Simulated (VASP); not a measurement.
OSZICAR of a VASP run on CdI2 (space group P-3m1):

File OSZICAR:
```
       N       E                     dE             d eps       ncg     rms          rms(c)
DAV:   1     0.126711610379E+03    0.12671E+03   -0.88743E+03   578   0.845E+02
DAV:   2     0.899155332330E+00   -0.12581E+03   -0.12367E+03   721   0.229E+02
DAV:   3    -0.555592375925E+01   -0.64551E+01   -0.64441E+01   689   0.534E+01
DAV:   4    -0.565409652478E+01   -0.98173E-01   -0.98160E-01   904   0.597E+00
DAV:   5    -0.565430731775E+01   -0.21079E-03   -0.21079E-03   720   0.281E-01    0.814E+00
DAV:   6    -0.537101136076E+01    0.28330E+00   -0.63503E-01   592   0.866E+00    0.644E+00
DAV:   7    -0.534912004345E+01    0.21891E-01   -0.29438E-01   657   0.362E+00    0.180E+00
DAV:   8    -0.534558176125E+01    0.35383E-02   -0.46750E-02   622   0.247E+00    0.548E-01
DAV:   9    -0.534539216693E+01    0.18959E-03   -0.33004E-03   674   0.588E-01    0.199E-01
DAV:  10    -0.534544518600E+01   -0.53019E-04   -0.22554E-04   676   0.123E-01    0.442E-02
DAV:  11    -0.534545118691E+01   -0.60009E-05   -0.88147E-06   713   0.245E-02    0.135E-02
DAV:  12    -0.534545393694E+01   -0.27500E-05   -0.25187E-06   601   0.130E-02    0.466E-03
DAV:  13    -0.534545406293E+01   -0.12599E-06   -0.50051E-07   454   0.518E-03
   1 F= -.53454541E+01 E0= -.53454541E+01  d E =-.989643E-10
```

### Question
Which electronic solver shows in the log?

### Answer
It is blocked Davidson (ALGO = Normal, or the opening steps of other solvers). The INCAR had ALGO = Normal.

### Question
Can the final energy be trusted as converged?

### Answer
Only as far as the electronic loop goes, which met its threshold. One run doesn't show convergence with cutoff or k-mesh. It stopped with EDIFF = 1E-6, NELM = 100 (PBE GGA, plane waves, VASP's PBE PAW potentials (set 64)).

The structure is a typed CdI2 crystal (P-3m1). The cell was not relaxed at this level: its lattice was scaled by 0.98 before the run, which makes the volume 5.9 % smaller than that of the unscaled cell.
